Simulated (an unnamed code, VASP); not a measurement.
# NbSi2As4 (NbSi2As4 monolayer) in two plane-wave programs, part 2 of 2

Aim: how closely do two programs agree when they are given the same cell, functional and k mesh? The structure shown is the start of the unnamed-code relaxation below; VASP solves that cell, so the two are compared at the walk's first step.

VASP 6.6.1 and the unnamed code.

So far: Starting point; the unnamed code: relaxation, PBE with D3(BJ).

## 3. VASP: single point, PBE with D3(BJ), start cell

Level of this step: PBE with D3(BJ), zero-moment start; plane waves and PAW (As, Si, Nb_sv) (VASP).

The same cell, functional, mesh and smearing now go to VASP, with its own data sets.

Lines of VASP's logs that name or quote its potential files are left out.

INCAR reads:

```
SYSTEM = NbSi2As4
PREC = Accurate
ENCUT = 400
EDIFF = 1E-06
NELM = 200
ISMEAR = -1
SIGMA = 0.05
LREAL = .FALSE.
ALGO = Normal
GGA = PE
IVDW = 12
NBANDS = 31
ISPIN = 2
MAGMOM = -0 0 0 -0 -0 -0 -0
LASPH = .TRUE.
LMAXMIX = 4
LORBIT = 11
LWAVE = .FALSE.
LCHARG = .FALSE.
ISIF = 2
LDIPOL = .TRUE.
IDIPOL = 3
DIPOL = 0.5 0.5 0.5
LVHAR = .TRUE.
GGA_COMPAT = .FALSE.
NELMDL = -8
KPAR = 2
```

POSCAR reads:

```
NbSi2As4
1.0
    3.6300000000      0.0000000000      0.0000000000
   -1.8150000000      3.1436720000      0.0000000000
    0.0000000000      0.0000000000     49.4144320000
As Si Nb
4 2 1
Direct
    0.0000000000      0.0000000000      0.4067637568
    0.3333333333      0.6666666667      0.4673122824
    0.3333333333      0.6666666667      0.5326877176
    0.0000000000      0.0000000000      0.5932362432
    0.3333333333      0.6666666667      0.4221837661
    0.3333333333      0.6666666667      0.5778162339
    0.0000000000      0.0000000000      0.5000000000
```

KPOINTS reads:

```
Automatic mesh
0
Gamma
12 12 1
0 0 0
```

The projector-augmented-wave data sets are As, Si and Nb_sv (PBE family, release 64).

Launch:

```bash
mpirun -np 2 vasp_std
```

Numbers of over 12 decimals in the logs are rounded to 6 here.

Log:

```text
[banner, memory and clock lines left out]
running    2 mpi-ranks, on    1 nodes
 distrk:  each k-point on    1 cores,    2 groups
 distr:  one band on    1 cores,    1 groups

 POSCAR found type information on POSCAR AsSiNb
 POSCAR found :  3 types and       7 ions
 LDA part: xc-table for (Slater+PW92), standard interpolation
 POSCAR, INCAR and KPOINTS ok, starting setup
 FFT: planning ... GRIDC
 FFT: planning ... GRID_SOFT
 FFT: planning ... GRID
 WAVECAR not read
 entering main loop
       N       E                     dE             d eps       ncg     rms          rms(c)
DAV:   1     0.250401930765E+03    0.25040E+03   -0.13948E+04  2892   0.773E+02
DAV:   2    -0.105854915534E+02   -0.26099E+03   -0.25344E+03  3401   0.203E+02
DAV:   3    -0.395799762449E+02   -0.28994E+02   -0.28534E+02  3762   0.654E+01
DAV:   4    -0.410437211536E+02   -0.14637E+01   -0.14461E+01  4001   0.147E+01
DAV:   5    -0.410794747007E+02   -0.35754E-01   -0.35698E-01  3472   0.185E+00
DAV:   6    -0.410801115441E+02   -0.63684E-03   -0.63659E-03  3568   0.318E-01
DAV:   7    -0.410801348004E+02   -0.23256E-04   -0.23254E-04  3827   0.529E-02
DAV:   8    -0.410801356495E+02   -0.84911E-06   -0.84869E-06  3760   0.101E-02    0.109E+01
DAV:   9    -0.398119632403E+02    0.12682E+01   -0.62983E+00  3491   0.119E+01    0.544E+00
DAV:  10    -0.396485765791E+02    0.16339E+00   -0.41208E+00  3745   0.975E+00    0.401E+00
DAV:  11    -0.393867091530E+02    0.26187E+00   -0.13577E+00  3459   0.590E+00    0.934E-01
DAV:  12    -0.393694040467E+02    0.17305E-01   -0.18349E-01  3536   0.209E+00    0.389E-01
DAV:  13    -0.393701114519E+02   -0.70741E-03   -0.16144E-02  3360   0.603E-01    0.211E-01
DAV:  14    -0.393703238133E+02   -0.21236E-03   -0.27417E-03  3376   0.264E-01    0.549E-02
DAV:  15    -0.393703447877E+02   -0.20974E-04   -0.34443E-04  3328   0.895E-02    0.317E-02
DAV:  16    -0.393703870694E+02   -0.42282E-04   -0.90359E-05  3113   0.390E-02    0.200E-02
DAV:  17    -0.393704092326E+02   -0.22163E-04   -0.16548E-05  3232   0.194E-02    0.881E-03
DAV:  18    -0.393704465378E+02   -0.37305E-04   -0.85197E-06  3048   0.123E-02    0.607E-03
DAV:  19    -0.393704853262E+02   -0.38788E-04   -0.41523E-06  2575   0.750E-03    0.339E-03
DAV:  20    -0.393705251079E+02   -0.39782E-04   -0.22977E-06  2432   0.461E-03    0.223E-03
DAV:  21    -0.393705536863E+02   -0.28578E-04   -0.37247E-06  2545   0.432E-03    0.153E-03
DAV:  22    -0.393705673124E+02   -0.13626E-04   -0.58808E-07  2330   0.223E-03    0.884E-04
DAV:  23    -0.393705767087E+02   -0.93963E-05   -0.46166E-07  2284   0.169E-03    0.704E-04
DAV:  24    -0.393705772223E+02   -0.51358E-06   -0.16446E-08  1949   0.726E-04
   1 F= -.41996876E+02 E0= -.41983544E+02  d E =-.266639E-01  mag=    -0.0000
```

OUTCAR, selected parts (step 3):

```text
ion  position               nearest neighbor table
   1  0.000  0.000  0.407-   5 2.23   5 2.23   5 2.23
   2  0.333  0.667  0.467-   5 2.23   7 2.65   7 2.65   7 2.65
   3  0.333  0.667  0.533-   6 2.23   7 2.65   7 2.65   7 2.65
   4  0.000  0.000  0.593-   6 2.23   6 2.23   6 2.23
   5  0.333  0.667  0.422-   1 2.23   1 2.23   1 2.23   2 2.23
   6  0.333  0.667  0.578-   4 2.23   4 2.23   4 2.23   3 2.23
   7  0.000  0.000  0.500-   2 2.65   3 2.65   2 2.65   3 2.65   2 2.65   3 2.65

  LATTYP: Found a hexagonal cell.
 ALAT       =     3.6300000000
 C/A-ratio  =    13.6127911846

 Subroutine GETGRP returns: Found 12 space group operations
 (whereof 12 operations were pure point group operations)

The static configuration has the point symmetry D_3h.

 Found     19 irreducible k-points:

   k-points           NKPTS =     19   k-points in BZ     NKDIM =     19   number of bands    NBANDS=     31

   dimension x,y,z NGX =    24 NGY =   24 NGZ =  324
   dimension x,y,z NGXF=    48 NGYF=   48 NGZF=  648

   ENCUT  =  400.0 eV  29.40 Ry    5.42 a.u.   5.92  5.92 80.58*2*pi/ulx,y,z

   NELECT =      41.0000    total number of electrons

 k-points in reciprocal lattice and weights: Automatic mesh
   0.00000000  0.00000000  0.00000000       0.007
   0.08333333 -0.00000000  0.00000000       0.042
   0.16666667 -0.00000000  0.00000000       0.042
   0.25000000 -0.00000000  0.00000000       0.042
   0.33333333 -0.00000000  0.00000000       0.042
   0.41666667  0.00000000  0.00000000       0.042
   0.50000000 -0.00000000  0.00000000       0.021
   0.08333333  0.08333333  0.00000000       0.042
   0.16666667  0.08333333  0.00000000       0.083
[...]
0.33333333  0.25000000  0.00000000       0.083
   0.33333333  0.33333333  0.00000000       0.014

 dipolmoment           0.000000      0.000000      0.000000 electrons x Angstroem

 average (electrostatic) potential at core
       1 -56.9097       2 -56.0024       3 -56.0024       4 -56.9097       5 -92.5493
       6 -92.5493       7 -90.7220

 E-fermi :  -2.1109

 spin component 1
 k-point     1 :       0.0000    0.0000    0.0000
  band No.  band energies     occupation
    ...
     16      -3.5004      1.00000
     17      -3.5004      1.00000
     18      -2.9385      1.00000
     19      -2.3977      0.99679
     20      -2.3977      0.99679
     21      -1.9743      0.06118
     22      -0.7615      0.00000
     23      -0.5782      0.00000
     24       0.0213      0.00000
     25       0.0213      0.00000
    ...

 k-point     2 :       0.0833   -0.0000    0.0000
  band No.  band energies     occupation
    ...
     16      -3.7363      1.00000
     17      -3.4256      1.00000
     18      -2.9657      1.00000
     19      -2.5196      0.99972
     20      -2.4969      0.99956
     21      -1.8604      0.00663
     22      -0.4339      0.00000
     23      -0.3923      0.00000
     24       0.1911      0.00000
     25       0.2569      0.00000
    ...

 k-point     3 :       0.1667   -0.0000    0.0000
  band No.  band energies     occupation
    ...
     16      -4.2548      1.00000
     17      -3.2472      1.00000
     18      -3.2072      1.00000
     19      -2.8253      1.00000
     20      -2.8176      1.00000
     21      -2.0181      0.13526
     22      -0.6754      0.00000
     23      -0.6435      0.00000
     24       0.5852      0.00000
     25       0.7958      0.00000
    ...

 k-point     4 :       0.2500   -0.0000    0.0000
  band No.  band energies     occupation
    ...
     17      -3.8303      1.00000
     18      -3.1627      1.00000
     19      -3.1230      1.00000
     20      -2.8854      1.00000
     21      -2.3122      0.98246
     22      -1.0897      0.00000
     23      -1.0065      0.00000
     24       0.5015      0.00000
     25       0.5794      0.00000
     26       1.0741      0.00000
    ...

 k-point     5 :       0.3333   -0.0000    0.0000
  band No.  band energies     occupation
    ...
     17      -3.9817      1.00000
     18      -3.4589      1.00000
     19      -3.3290      1.00000
     20      -2.5404      0.99981
     21      -2.4754      0.99932
     22      -1.4645      0.00000
     23      -1.3724      0.00000
     24       0.3268      0.00000
     25       0.4193      0.00000
     26       1.2084      0.00000
    ...

 k-point     6 :       0.4167    0.0000    0.0000
  band No.  band energies     occupation
    ...
     17      -3.8406      1.00000
     18      -3.6532      1.00000
     19      -3.4832      1.00000
     20      -2.5863      0.99993
     21      -2.2775      0.96553
     22      -1.6706      0.00015
     23      -1.6312      0.00007
     24       0.2329      0.00000
     25       0.3016      0.00000
     26       1.0472      0.00000
    ...

 Edisp (eV)   -2.62630

  Total       4.93794     4.93794    10.46691     0.00000     0.00000     0.00000
  in kB      14.03004    14.03004    29.73936     0.00000     0.00000     0.00000
  external pressure =       19.27 kB  Pullay stress =        0.00 kB

  energy-cutoff  :      400.00
  volume of cell :      563.89
      direct lattice vectors                 reciprocal lattice vectors
     3.630000000  0.000000000  0.000000000     0.275482094  0.159049672  0.000000000
    -1.815000000  3.143672000  0.000000000     0.000000000  0.318099344  0.000000000
     0.000000000  0.000000000 49.414432000     0.000000000  0.000000000  0.020237003

 POSITION                                       TOTAL-FORCE (eV/Angst)
 -----------------------------------------------------------------------------------
      0.00000      0.00000     20.10000         0.000000      0.000000     -3.217209
     -0.00000      2.09578     23.09197         0.000000     -0.000000      2.323135
     -0.00000      2.09578     26.32246         0.000000     -0.000000     -2.323135
      0.00000      0.00000     29.31443         0.000000      0.000000      3.217209
     -0.00000      2.09578     20.86197        -0.000000      0.000000      1.504408
     -0.00000      2.09578     28.55246        -0.000000     -0.000000     -1.504408
      0.00000      0.00000     24.70722        -0.000000     -0.000000     -0.000000
 -----------------------------------------------------------------------------------
    total drift:                                0.000000     -0.000003     -0.000000

  FREE ENERGIE OF THE ION-ELECTRON SYSTEM (eV)
  ---------------------------------------------------
  free  energy   TOTEN  =       -41.9968762935 eV

  energy  without entropy=      -41.9702124075  energy(sigma->0) =      -41.98354435

 vacuum level on the upper side and lower side of the slab         2.779         2.779

 total charge
# of ion       s       p       d       tot
------------------------------------------
    1        1.216   1.711   0.054   2.980
    2        1.209   1.628   0.052   2.889
    3        1.209   1.628   0.052   2.889
    4        1.216   1.711   0.054   2.980
    5        0.753   0.957   0.000   1.710
    6        0.753   0.957   0.000   1.710
    7        2.143   6.004   2.440  10.586
--------------------------------------------------
tot          8.498  14.596   2.650  25.744

 magnetization (x)
# of ion       s       p       d       tot
------------------------------------------
    1        0.000   0.000   0.000   0.000
    2        0.000   0.000  -0.000  -0.000
    3        0.000   0.000  -0.000  -0.000
    4        0.000   0.000   0.000   0.000
    5       -0.000  -0.000   0.000  -0.000
    6       -0.000  -0.000   0.000  -0.000
    7        0.000   0.000  -0.000  -0.000
--------------------------------------------------
tot          0.000   0.000  -0.000  -0.000

[... 2 further parts left out ...]
```

## 4. Side by side

Known differences besides the potentials themselves: the unnamed code cuts the interaction across the vacuum, VASP repeats the sheet with a dipole correction (LDIPOL); the data sets hold 81 valence electrons in the unnamed code (on its default PAW (the set named soft_2) files) and 41 in VASP; the cutoff is 420 eV in the unnamed code and 400 eV in VASP. Total energies have different zeros and are not compared.

Forces (eV/Å; atoms numbered as in POSCAR):

```
atom       unnamed x, y, z          VASP x, y, z
 As1  0.000, 0.000, -3.167  0.000, 0.000, -3.217
 As2   0.000, 0.000, 2.267   0.000, 0.000, 2.323
 As3  0.000, 0.000, -2.267  0.000, 0.000, -2.323
 As4   0.000, 0.000, 3.167   0.000, 0.000, 3.217
 Si5   0.000, 0.000, 1.518   0.000, 0.000, 1.504
 Si6  0.000, 0.000, -1.518  0.000, 0.000, -1.504
 Nb7   0.000, 0.000, 0.000   0.000, 0.000, 0.000
```

The forces differ by 24 meV/Å r.m.s., which is 1.8 % of the r.m.s. force of 1.310 eV/Å (both taken over all components). Moments aren't recorded for both runs of this pair, so they may hold unlike magnetic states. Where the cell holds vacuum, a pressure given here is an average over it and none of the material.

## 5. Outcome

| Property | Result |
| --- | --- |
| r.m.s. force difference (single point, PBE with D3(BJ), start cell) | 1.8 % of the r.m.s. force |

In words: The r.m.s. force difference is 1.8 % of the r.m.s. force (single point, PBE with D3(BJ), start cell), within the 3 % picked in this series as the mark of a large difference. The data sets hold unlike numbers of valence electrons (81 in the unnamed code and 41 in VASP), so part of the differences may come from the potentials. Such differences can come from data sets, numerical settings and the points named under the comparisons, not from the functional's error against experiment.

[Lines on the potential files, build, host, timing and source positions are cut from VASP's logs without a mark.]

[Logs are printed without paths, hosts, clocks, repeated set-up lines and the standing remarks that a program may print on its own settings, such as how far it seeks lower states.]

[Hosts, paths, dates, database ids (printed as entryN), source tags and the programs' standing remarks are cut or masked in the printed files.]

[VASP runs that did not converge can be left out without a line of their own.]
